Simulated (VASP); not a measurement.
Calculation: r2SCAN meta-GGA, VASP's PBE PAW potentials (set 64) (plane waves; VASP 6.6.1).

VASP ran on this input.

KPOINTS_OPT:
```
k-points along high-symmetry lines
6
Line-mode
Reciprocal
  0.000000   0.000000   0.000000 ! GAMMA
  0.000000   0.500000   0.000000 ! X

  0.000000   0.500000   0.000000 ! X
  0.500000   0.500000   0.000000 ! M

  0.500000   0.500000   0.000000 ! M
  0.000000   0.000000   0.000000 ! GAMMA

  0.000000   0.000000   0.000000 ! GAMMA
  0.000000   0.000000   0.500000 ! Z

  0.000000   0.000000   0.500000 ! Z
  0.000000   0.500000   0.500000 ! R

  0.000000   0.500000   0.500000 ! R
  0.500000   0.500000   0.500000 ! A

  0.500000   0.500000   0.500000 ! A
  0.000000   0.000000   0.500000 ! Z

  0.000000   0.500000   0.000000 ! X
  0.000000   0.500000   0.500000 ! R

  0.500000   0.500000   0.000000 ! M
  0.500000   0.500000   0.500000 ! A
```

KPOINTS:
```
Regular mesh
0
gamma
8 8 11
```

File POSCAR:
```
IrO2
1
    4.5060079552     0.0000000000     0.0000000000
   -0.0000000000     4.5060079552     0.0000000000
    0.0000000000     0.0000000000     3.1780130906
Ir O
2 4
Direct
  0.0000000000   0.0000000000   0.0000000000
  0.5000000000   0.5000000000   0.5000000000
  0.3086346713   0.3086346713   0.0000000000
  0.8086346713   0.1913653287   0.5000000000
  0.1913653287   0.8086346713   0.5000000000
  0.6913653287   0.6913653287   0.0000000000
```

INCAR:
```
LMAXMIX = 6
LORBIT = 11   ! lm-projected
METAGGA = R2SCAN
ISIF = 2   ! forces and stress, cell fixed
PREC = Accurate
ISMEAR = -5   ! tetrahedra, Bloechl
EDIFF = 1E-7
LWAVE = .FALSE.
LCHARG = .FALSE.
LEFG = .TRUE.
SYSTEM = IrO2
LREAL = .FALSE.
ALGO = Normal
NELM = 100   ! most electronic steps
LASPH = .TRUE.
NEDOS = 601   ! DOS grid
ENCUT = 520   ! plane-wave cut-off (eV)
LMIXTAU = .TRUE.
```

POTCAR, in this order: Ir O (PBE.64 set). Program: vasp_std.

For a metal the tetrahedron method with Blöchl corrections gives inexact stress and forces. Unless said otherwise, spin-orbit coupling is left out, though it shifts the bands of the heavy elements here.

Problem. What does the run give for the energy per atom (σ→0), band gap (over mesh and band path)?

Solution. 
- energy per atom (σ→0): -22.352 eV/atom
- band gap (over mesh and band path): none (metal, semimetal or under 0.01 eV)

OSZICAR:
```
...
DAV:  14    -0.134113682440E+03   -0.47293E-03   -0.50273E-04  4776   0.246E-01    0.293E-02
DAV:  15    -0.134113773883E+03   -0.91443E-04   -0.39996E-05  5252   0.681E-02    0.971E-03
DAV:  16    -0.134113782174E+03   -0.82913E-05   -0.95768E-06  5627   0.337E-02    0.460E-03
DAV:  17    -0.134113786137E+03   -0.39622E-05   -0.64428E-06  4908   0.259E-02    0.170E-03
DAV:  18    -0.134113788272E+03   -0.21353E-05   -0.52611E-07  5060   0.783E-03    0.776E-04
DAV:  19    -0.134113788353E+03   -0.81165E-07   -0.14826E-08  2802   0.102E-03
   1 F= -.13411379E+03 E0= -.13411379E+03  d E =0.000000E+00
       N       E                     dE             ncg
```

The compound is IrO2 in the rutile structure. It was relaxed first.
